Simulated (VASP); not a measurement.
A convergence study with VASP on ZrO$_{2}$ (fluorite): a few settings are varied, all else stays as given below, so the limit is that of these other settings. The cell's lengths are 1 % over those of the tabulated start and one atom is moved, so it is off equilibrium.

```xyz
3
Lattice="0.0000 2.5705 2.5705 2.5705 0.0000 2.5705 2.5705 2.5705 0.0000" Properties=species:S:1:pos:R:3 pbc="T T T"
Zr     0.0000     0.0000     0.0000
O      1.2852     1.2852     1.2852
O      3.9163     3.8557     3.8557
```

These are PBE GGA, VASP's PBE PAW potentials (set 64) (plane waves; VASP 6.6.1) values and carry that method's errors. The last row used: LREAL = Auto, 700 eV cut-off, 6×6×6 Γ-centred mesh, Gaussian smearing of 0.050 eV, potentials Zr_sv O.

Gaps are read on the run's mesh, which can miss a band edge.

```csv
setting,E (eV/atom),pressure (GPa),largest force (eV/Å),gap on the mesh (eV),plane waves
"ENCUT = 400, LREAL = .FALSE., PREC = Normal",-9.5292,-8.59,0.568,3.278,636
"ENCUT = 500, LREAL = .FALSE., PREC = Normal",-9.5160,-2.84,0.573,3.266,881
"ENCUT = 600, LREAL = .FALSE., PREC = Normal",-9.5175,-3.03,0.573,3.267,1158
"ENCUT = 700, LREAL = .FALSE., PREC = Normal",…,-3.03,0.573,3.269,1458
"ENCUT = 500, LREAL = .FALSE., PREC = Accurate",-9.5158,-2.86,0.573,3.266,881
"ENCUT = 600, LREAL = .FALSE., PREC = Accurate",-9.5175,-3.03,0.573,3.267,1158
"ENCUT = 400, LREAL = Auto, PREC = Normal",…,…,…,3.278,636
"ENCUT = 500, LREAL = Auto, PREC = Normal",-9.5144,-2.96,0.584,3.266,881
"ENCUT = 600, LREAL = Auto, PREC = Normal",-9.5172,-3.05,0.573,3.267,1158
"ENCUT = 700, LREAL = Auto, PREC = Normal",-9.5195,-3.15,0.579,3.269,1458
"ENCUT = 400, LREAL = Auto, PREC = Accurate",-9.5276,-8.69,0.569,3.278,636
"ENCUT = 500, LREAL = Auto, PREC = Accurate",-9.5165,-2.87,0.569,3.266,881
"ENCUT = 600, LREAL = Auto, PREC = Accurate",-9.5177,-3.04,0.574,3.267,1158
"ENCUT = 700, LREAL = Auto, PREC = Accurate",-9.5202,-3.03,0.572,3.269,1458
```

Problem. What belongs in the gaps?

Solution. 
- ENCUT = 700, LREAL = .FALSE., PREC = Normal, E (eV/atom): -9.5200
- ENCUT = 400, LREAL = Auto, PREC = Normal, E (eV/atom): -9.5289
- ENCUT = 400, LREAL = Auto, PREC = Normal, pressure (GPa): -8.51
- ENCUT = 400, LREAL = Auto, PREC = Normal, largest force (eV/Å): 0.567

Left out are rungs that failed or repeat a setting and relaxations that didn't move; long series are thinned to 24 rows.

The compound is ZrO2 in the fluorite structure, the high-temperature cubic form, which is unstable at 0 K; the monoclinic form is the stable one. The cell was not relaxed at this level, it is distorted from the ideal structure.
